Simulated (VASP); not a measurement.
```
NaI
1.0
    0.00000     3.25665     3.25665
    3.25665     0.00000     3.25665
    3.25665     3.25665     0.00000
Na I
1 1
Direct
  0.00000   0.00000   0.00000
  0.50000   0.50000   0.50000
```

These are PBE GGA, VASP's PBE PAW potentials (set 64) (plane waves; VASP) values and carry that method's errors. Run with 480 eV cut-off, 6×6×6 Γ-centred mesh, Gaussian smearing of 0.050 eV, potentials Na_pv I.

Unless said otherwise, spin-orbit coupling is left out, though it shifts the bands of the heavy elements here.

Each row applies one change to this cell, which was relaxed at other settings and keeps the small stress of the first row; at a fixed cut-off the stress holds a Pulay part, so it need not integrate to ΔE exactly. Stress is in GPa, positive when the cell is compressed; gaps are those on the k-mesh, and 0.00 means metallic.

| change | ΔE (meV/atom) | σxx | σyy | σzz | largest shear component, with its sign (GPa) | gap (eV) |
|---|---|---|---|---|---|---|
| none | 0.0 | 0.10 | 0.10 | 0.10 | 0.00 | 3.59 |
| shear strain γ_yz = -1.0 % | 0.1 | 0.10 | 0.10 | 0.10 | 0.07 | 3.57 |
| isotropic strain of +3.0 % | (withheld) | (withheld) | (withheld) | (withheld) | (withheld) | (withheld) |
| shear strain γ_xz = +1.0 % | 0.1 | 0.10 | 0.10 | 0.10 | -0.07 | 3.57 |
| shear strain γ_yz = -3.0 % | 0.7 | 0.09 | 0.11 | 0.11 | 0.21 | 3.52 |

Some entries are withheld; supply them.

- isotropic strain of +3.0 %, ΔE (meV/atom): 9.7
- isotropic strain of +3.0 %, σxx: -1.04
- isotropic strain of +3.0 %, σyy: -1.04
- isotropic strain of +3.0 %, σzz: -1.04
- isotropic strain of +3.0 %, largest shear component, with its sign (GPa): 0.00
- isotropic strain of +3.0 %, gap (eV): 3.38

Failed runs are left out, and for metals the shear rows, which the mesh's noise covers.

The compound is NaI in the rock salt structure.
